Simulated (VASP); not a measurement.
Consider the following.

```
CELL_PARAMETERS angstrom
      1.90169    -5.17326     0.00000
      1.90169     5.17326     0.00000
      0.00000     0.00000     4.29454
ATOMIC_POSITIONS crystal
  Tb 0.86106 0.13894 0.75000
  Tb 0.13894 0.86106 0.25000
  Ni 0.57071 0.42929 0.75000
  Ni 0.42929 0.57071 0.25000
```

Computed with PBEsol GGA, VASP's PBE PAW potentials (set 64) (plane waves; VASP 6.6.1). Run with 300 eV cut-off, 5×5×5 Γ-centred mesh, Gaussian smearing of 0.20 eV, potentials Tb Ni.

At this cut-off the stress carries a Pulay error, which pulls relaxed volumes low. The run starts ferromagnetic, with parallel moments on Tb; other orders aren't compared here. The Tb 4f electrons are in the valence, with no Hubbard U and no spin–orbit coupling, so the 4f levels are unreliable and moments are spin only, without Tb's large orbital part.

### Question
Predict the cell moment, energy per atom (σ→0), pressure, largest force, band gap (on the k-mesh) with the smallest direct gap where there is one.

### Answer

```json
{
  "band gap (on the k-mesh)": "none (metal, semimetal or under 0.01 eV)",
  "cell_moment": "12.04 μB",
  "energy per atom (σ→0)": "-8.297 eV/atom",
  "pressure": "-7.24 GPa",
  "largest_force": "0.137 eV/Å"
}
```

### Question
Give the moment on each site (PAW-sphere projection).

### Answer

```json
[
 {"site": "Tb1", "moment (μB)": "5.76"},
 {"site": "Tb2", "moment (μB)": "5.76"},
 {"site": "Ni3", "moment (μB)": "0.06"},
 {"site": "Ni4", "moment (μB)": "0.06"}
]
```

The structure comes from a computed database's TbNi entry; how it stands against other phases isn't given here. The cell was not relaxed at this level. The k-mesh is coarse (spacing up to 0.35 per Å, 2π included), so the numbers may not be converged in it.
